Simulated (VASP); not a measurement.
Here is the system:

```
CELL_PARAMETERS angstrom
      5.36635     0.00000     0.00000
     -2.68318     4.64740     0.00000
      0.00000     0.00000     5.18959
ATOMIC_POSITIONS crystal
  Cs 0.66667 0.33333 0.71378
  Cs 0.33333 0.66667 0.28622
  Se 0.00000 0.00000 0.00000
```

All values below come from LDA (Ceperley-Alder, Perdew-Zunger), VASP's LDA PAW potentials (set 64) (plane waves; VASP 6.6.1). Settings: 400 eV cut-off, 5×5×5 Γ-centred mesh, Gaussian smearing of 0.010 eV, potentials Cs_sv Se.

The dielectric response may not be converged in the k-mesh; for small gaps it tends to come out too large.

**Question.** The job: Cs2Se (space group P-3m1), 3 atoms, LDA, DFPT for ε and Born charges (no phonon modes), 400 eV, 5×5×5 Γ-centred mesh. Roughly how much core time does it take on a busy server core?

**Answer.** About 7 core-minutes (one run on a shared machine, a rough figure). It had 19 irreducible k-points, 16 bands, up to 2363 plane waves and 131 electronic steps.

The structure comes from a computed database's Cs2Se entry (P-3m1); how it stands against other phases isn't given here. It was relaxed first, which changed the volume by -26 %.
